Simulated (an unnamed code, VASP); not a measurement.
**MoS2 (2H-MoS2 4 layers, 2H (AA')) in two plane-wave programs**

Wanted: the spread between two codes on one cell, functional and k mesh. Of the first pair: The structure shown is the start of the unnamed-code relaxation below; VASP solves that cell, so the two are compared at the walk's first step.

Main program and level: unnamed code; plane waves, with VASP 6.6.1 beside it; PBE with D3(BJ).

### 1. The structure

The cell holds 12 atoms: 8 S and 4 Mo. Its edges and angles: a = 3.180 Å, b = 3.180 Å, c = 75.150 Å, α = 90.0°, β = 90.0°, γ = 120.0°. Vacuum lies along c.

### 2. The unnamed code: relaxation, PBE with D3(BJ)

The unnamed code runs on its default PAW (the set named soft_2) files.

The two programs are compared at the cell with which this relaxation starts, whose forces are those of its first step.

input.yaml reads:

```yaml
crystal:
  lattice:
    - [3.18, 0.0, 0.0]
    - [-1.59, 2.753960784, 0.0]
    - [0.0, 0.0, 75.1503909542]
  atoms:
    - { symbol: S, position: [0.3333333333, 0.6666666667, 0.3532915752] }
    - { symbol: Mo, position: [0.0, 0.0, 0.3749986994] }
    - { symbol: S, position: [0.3333333333, 0.6666666667, 0.3967058236] }
    - { symbol: S, position: [0.0, 0.0, 0.4366257756] }
    - { symbol: Mo, position: [0.3333333333, 0.6666666667, 0.4583328998] }
    - { symbol: S, position: [0.0, 0.0, 0.480040024] }
    - { symbol: S, position: [0.3333333333, 0.6666666667, 0.519959976] }
    - { symbol: Mo, position: [0.0, 0.0, 0.5416671002] }
    - { symbol: S, position: [0.3333333333, 0.6666666667, 0.5633742244] }
    - { symbol: S, position: [0.0, 0.0, 0.6032941764] }
    - { symbol: Mo, position: [0.3333333333, 0.6666666667, 0.6250013006] }
    - { symbol: S, position: [0.0, 0.0, 0.6467084248] }
  periodic: [true, true, false]
kpoints:
  mp_grid: { grid: [12, 12, 1] }
hamiltonian:
  xc: pbe
  dispersion: d3bj
scf:
  occupations: { method: fermi_dirac, width: 0.05 }
  convergence: { dr2_threshold: 1.0e-09 }
relax:
  f_tol: 0.004
  max_steps: 90
  cell: {}
output:
  write_potential: true
  write_density: true
  volumetric_format: npy
```

Command:

```console
> dft run input.yaml --threads 4 --pin off --max-ram 8192MiB --backend cpu --events-out ev --progress --plain --runs-dir out
```

Numbers of over 12 decimals in the logs are rounded to 6 here.

What it wrote:

```text
Warning: relax.cell: scf.convergence.dr2_threshold = 1e-9 eV is looser than the 1.16819295541e-10 eV advised for a relaxation that steers and ends on the stress (1e-10 eV for each atom of the cell: 12, times the square of relax.cell.stress_2d_tol = 0.05 N/m over 32.1 Å (the atoms' height at the walk's start and 5 Å past either face), 1.560e-2 GPa, over a crystal's default 0.05). What an SCF threshold leaves in a stress goes as its square root, and in the free energy as the threshold itself, and one threshold admits the most on a small cell: [figures from the program's tests cut] Set scf.convergence.dr2_threshold to 1.16819295541e-10 eV or tighter. [rest of the remark cut]
Engine: dft, x86_64-unknown-linux-gnu
Pseudopotentials: kind: paw
Pseudopotential: S, paw, valence charge 6, recommended cutoff 420 eV (normal), S.paw
Pseudopotential: Mo, paw, valence charge 14, recommended cutoff 420 eV (normal), Mo.paw
Functional definition: PBE
  parameter kappa = 0.804
  parameter beta = 0.066725
  exchange = pbe_x(kappa = kappa, mu = beta*pi^2/3)
  correlation = pbe_c(beta = beta)
Crystal: 12 atoms, lattice volume = 658.137 Å³
Basis set: ecut = 420 eV, 12959 PW (Γ), exchange–correlation on 48×48×1024 points (8 copies of the dense FFT grid, shifted against one another)
Bands: 64, of which v1, the nominal top of the filled ones, is band 52 counted from 1 (51 counted from 0)
Symmetry: 12 space group operations
Space group: P-3m1 (ITA 164), of the structure as read, at distance tolerance 8.7e-5 Å
k-points: 19 of 144
Non-local potential: S, projectors of the file, l = 0: 2, l = 1: 2, l = 2: 2
Non-local potential: Mo, projectors of the file, l = 0: 3, l = 1: 2, l = 2: 2, l = 3: 1
PAW form: soft (Blöchl's): semilocal exchange-correlation on the pseudo side does not see the compensation charge
PAW one-centre angular grid: S, 110 points (default); XC on 64 Gauss nodes
PAW one-centre angular grid: Mo, 590 points (default); XC on 64 Gauss nodes
Initial density: superposition of atomic densities (neutral atoms: chi_scale 0, normalization atom), corrected by the library's trained network
Initial wavefunctions: pseudopotential atomic-orbital guess
Functional: x = pbe(κ = 0.804, μ = 0.219515), c = pbe(β = 0.066725)
SCF iter   1: F=—  HF=-27055.437072 eV  |F-HF|=—  |Δ(HF+E_count)|=         —  Δρ=3.23e-3  dr2=1.36e-1  ethr=1.77e-3  ⟨swp⟩=11.0  Hψ=7633  notcnv=0
preconditioner: auto → Resta (q_TF=auto, 2.006 Å⁻¹)  ε∞=3.7  [insulator: Δε(μ)=0.985 eV  Ē_g=7.466 eV  σ=0.050 eV  W_gap=1.00  n_scr=46 (ndim 8)  ℏωp=12.3 eV  f_vac=0.659  D(μ)=0.00/eV (n_scr^D=0)  ε∞_Penn≈3.7  vacuum switching on, ρ_ref=4.0e-3 e/Å³]
SCF iter   2: F=—  HF=-27055.459396 eV  |F-HF|=—  |Δ(HF+E_count)|=   2.23e-2  Δρ=2.26e-3  dr2=1.25e-1  ethr=1.31e-4  ⟨swp⟩=3.9  Hψ=2806  notcnv=0  defer=44
SCF iter   3: F=—  HF=-27055.452071 eV  |F-HF|=—  |Δ(HF+E_count)|=   7.32e-3  Δρ=1.45e-3  dr2=4.41e-3  ethr=1.20e-4  ⟨swp⟩=3.3  Hψ=2090  notcnv=0  defer=44
SCF iter   4: F=—  HF=-27055.459268 eV  |F-HF|=—  |Δ(HF+E_count)|=   7.20e-3  Δρ=3.51e-4  dr2=1.35e-3  ethr=4.24e-6  ⟨swp⟩=3.7  Hψ=2957  notcnv=0  defer=44
SCF iter   5: F=—  HF=-27055.459377 eV  |F-HF|=—  |Δ(HF+E_count)|=   1.09e-4  Δρ=9.68e-5  dr2=1.09e-4  ethr=1.30e-6  ⟨swp⟩=3.0  Hψ=2207  notcnv=0  defer=44
SCF iter   6: F=—  HF=-27055.459393 eV  |F-HF|=—  |Δ(HF+E_count)|=   1.60e-5  Δρ=3.71e-5  dr2=1.39e-5  ethr=1.05e-7  ⟨swp⟩=3.2  Hψ=2442  notcnv=0  defer=44
SCF iter   7: F=—  HF=-27055.459474 eV  |F-HF|=—  |Δ(HF+E_count)|=   8.08e-5  Δρ=2.80e-5  dr2=2.55e-5  ethr=1.33e-8  ⟨swp⟩=3.4  Hψ=2578  notcnv=0  defer=44
SCF iter   8: F=—  HF=-27055.459462 eV  |F-HF|=—  |Δ(HF+E_count)|=   1.14e-5  Δρ=6.04e-6  dr2=5.16e-7  ethr=1.33e-8  ⟨swp⟩=2.2  Hψ=1672  notcnv=0  defer=44
SCF iter   9: F=—  HF=-27055.459472 eV  |F-HF|=—  |Δ(HF+E_count)|=   9.83e-6  Δρ=4.09e-6  dr2=1.73e-7  ethr=4.96e-10  ⟨swp⟩=3.1  Hψ=2613  notcnv=0  defer=44
SCF iter  10: F=—  HF=-27055.459472 eV  |F-HF|=—  |Δ(HF+E_count)|=   6.75e-9  Δρ=2.63e-6  dr2=1.44e-7  ethr=1.67e-10  ⟨swp⟩=3.1  Hψ=2481  notcnv=0  defer=44
SCF iter  11: F=—  HF=-27055.459472 eV  |F-HF|=—  |Δ(HF+E_count)|=   1.51e-8  Δρ=6.35e-7  dr2=8.17e-9  ethr=1.39e-10  ⟨swp⟩=2.7  Hψ=1867  notcnv=0  defer=44
SCF iter  12: F=-27055.459472 eV  HF=-27055.459472 eV  |F-HF|=5.71e-10  |Δ(HF+E_count)|=  8.95e-10  Δρ=2.65e-7  dr2=5.91e-10  ethr=1.00e-12  ⟨swp⟩=10.3  Hψ=11052  notcnv=0
[...]
basis re-selected at this cell: Δ(F+E_penalty+E_count) = +4.393e-4 eV, ΔP = +0.004 N/m vs the last step (what re-selecting the basis moved, of the pressure what is left beyond the Pulay correction that the steps carried, after the strain that the cell walked since its last selection, with what the two solves' SCF thresholds leave and, on support functions, any second-order correction that the steps lacked; it is no m [...]
WARN: The output density's exchange-correlation potential varies sharply where the density is thin. Do not read a vacuum level from v_tot or v_xc, or from such a field of the output density. On a cell that repeats whose density bears no net charge and no dipole along the vacuum's axis use v_es (v_loc + v_h of the components); under efield.dipole_correction with no amplitude use v_es + v_field, which holds any externa [...]
SCF converged after 5 iterations
Free energy (F): -27055.893530 eV
Harris-Foulkes:  -27055.893530 eV  (|F-HF|=6.91e-10)
Internal energy: -27055.893525 eV  (E = F + TS)
E sigma→0 (E₀):  -27055.893527 eV
Entropy (-TS):   -0.000004 eV (-0.000 meV/atom)
Fermi energy:    -4.844297 eV
--- Per-component energies (eV) ---
  E_band       = -2305.846165
  E_kinetic    = 2627.874165
  E_local      = -1244256.811076  (includes V_loc(G=0)·N_el)
  E_nonlocal   = 796.959787
  E_hartree    = 620380.976187
  E_xc         = -1515.603337
  E_vxc        = -1622.189587  (∫ρ·V_xc dr)
  E_paw        = -17606.332199  (= ΣΔE_a)
  E_vpaw       = -613.630381  (= ΣTr[D̂ρ^β])
  E_aug_tail   = 0.000163  (compensation charges beyond the density's cutoff)
  E_ewald      = 612521.915553
  E_disp       = -4.872769  (pairwise vdW)
  E_smearing   = -0.000004  (= −TS)
  E_closure    = 0.000000  (closes the sum)
  Σ components = -27055.893530   (vs F -27055.893530, Δ=0.00e0)
--- Forces (eV/Å), atoms counted from 1 ---
  atom   1  S      0.00000000     0.00000000    -0.00087808
  atom   2  Mo    -0.00000000     0.00000000     0.00006321
  atom   3  S     -0.00000000     0.00000000     0.00074657
  atom   4  S      0.00000000    -0.00000000     0.00023966
  atom   5  Mo     0.00000000    -0.00000000     0.00018828
  atom   6  S      0.00000000    -0.00000000    -0.00007124
  atom   7  S     -0.00000000     0.00000000     0.00007124
  atom   8  Mo    -0.00000000     0.00000000    -0.00018828
  atom   9  S     -0.00000000     0.00000000    -0.00023966
  atom  10  S      0.00000000    -0.00000000    -0.00074657
  atom  11  Mo     0.00000000    -0.00000000    -0.00006321
  atom  12  S      0.00000000    -0.00000000     0.00087808
  max |Σ_I F_I| component: 3.47e-18 eV/Å
--- 2D stress c σ (N/m, compression-positive) ---
       -0.000447      -0.000000       0.000000
       -0.000000      -0.000447       0.000000
        0.000000       0.000000      -0.000000
  P = ½ c Tr σ = -0.0004 N/m
--- Band table (eV; the first three rows and the last of 19) ---
  k-point 0: bands = [... 48 lower, -6.3129, -5.7722, -5.4423, -5.2563, -3.1181, -3.1181, -3.1095, -3.1095, ... 8 higher]
  k-point 1: bands = [... 48 lower, -6.3085, -5.8326, -5.5887, -5.4619, -3.2256, -3.2166, -3.2076, -3.1974, ... 8 higher]
  k-point 2: bands = [... 48 lower, -6.4011, -6.1617, -6.0711, -6.0421, -3.7125, -3.6192, -3.4851, -3.3740, ... 8 higher]
  k-point 18: bands = [... 48 lower, -6.0225, -5.9706, -5.9075, -5.8593, -4.1446, -4.1446, -4.1335, -4.1335, ... 8 higher]
  the weakly bound empty levels are not read free of the cell's end (no_gap_told)
--- Relaxed structure (7 steps of the walk, 6 accepted, 1 SCFs on fresh bases) ---
  F+E_penalty+E_count = -27055.89352964 eV   max|allowed force component| = 8.781e-4 eV/Å   (the final SCF, on the basis selected at the relaxed cell)
  cell:  # Å, volume = 645.9945 Å³
    - [3.150529, 0, 0]
    - [-1.575264, 2.728438, 0]
    - [0, 0, 75.1503909542]
  atoms:
    - { symbol: S, position: [0.333333, 0.666667, 0.358365] }
    - { symbol: Mo, position: [9.251858539619998e-18, -5.08852219630634e-17, 0.379229] }
    - { symbol: S, position: [0.333333, 0.666667, 0.400071] }
    - { symbol: S, position: [9.251858539620045e-18, -5.0885221963063406e-17, 0.438934] }
    - { symbol: Mo, position: [0.333333, 0.666667, 0.459766] }
    - { symbol: S, position: [9.251858539620072e-18, -5.088522196306339e-17, 0.480598] }
    - { symbol: S, position: [0.333333, 0.666667, 0.519402] }
    - { symbol: Mo, position: [9.251858539620035e-18, -5.08852219630634e-17, 0.540234] }
    - { symbol: S, position: [0.333333, 0.666667, 0.561066] }
    - { symbol: S, position: [9.251858539619998e-18, -5.088522196306339e-17, 0.599929] }
    - { symbol: Mo, position: [0.333333, 0.666667, 0.620771] }
    - { symbol: S, position: [9.251858539620011e-18, -5.08852219630634e-17, 0.641635] }
```

Elapsed: 5.4 min, on 4 threads of Intel Xeon at 2.50GHz (Skylake/Cascade Lake), shared host; peak memory 1.7 GiB.

(Continued in part 2 of 2.)

[Lines on the potential files, build, host, timing and source positions are cut from VASP's logs without a mark.]

[Logs are printed without paths, hosts, clocks, repeated set-up lines and the standing remarks that a program may print on its own settings, such as how far it seeks lower states.]

[Hosts, paths, dates, database ids (printed as entryN), source tags and the programs' standing remarks are cut or masked in the printed files.]

[VASP runs that did not converge can be left out without a line of their own.]
